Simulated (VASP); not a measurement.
Data:

```xyz
2
Lattice="0.0000 2.2092 2.2092 2.2092 0.0000 2.2092 2.2092 2.2092 0.0000" Properties=species:S:1:pos:R:3 pbc="T T T"
Nb     0.0000     0.0000     0.0000
N      2.2092     2.2092     2.2092
```

Level of theory: PBE GGA, VASP's PBE PAW potentials (set 64) (plane waves; VASP). Settings: 600 eV cut-off, 14×14×14 Γ-centred mesh, first-order Methfessel-Paxton smearing of 0.10 eV, potentials Nb_sv N.

Each relaxation starts from this cell and keeps its cubic symmetry, so it can't show whether the structure is stable against distortion; other phases were not tried.

The cell is relaxed at 10 GPa. What happens?

The volume per atom goes from 10.78 to 10.46 Å³ (-3.0 %), and the cell becomes a = b = c = 4.3738 Å, α = β = γ = 90.00°, space group Fm-3m.

The cell is relaxed at 30 GPa. What happens?

The volume per atom goes from 10.78 to 9.94 Å³ (-7.8 %), and the cell becomes a = b = c = 4.300 Å, α = β = γ = 90.00°, space group Fm-3m.

Failed runs are left out, and for metals the shear rows, which the mesh's noise covers.

The compound is NbN in the rock salt structure, the cubic δ form, which competes with hexagonal ones.
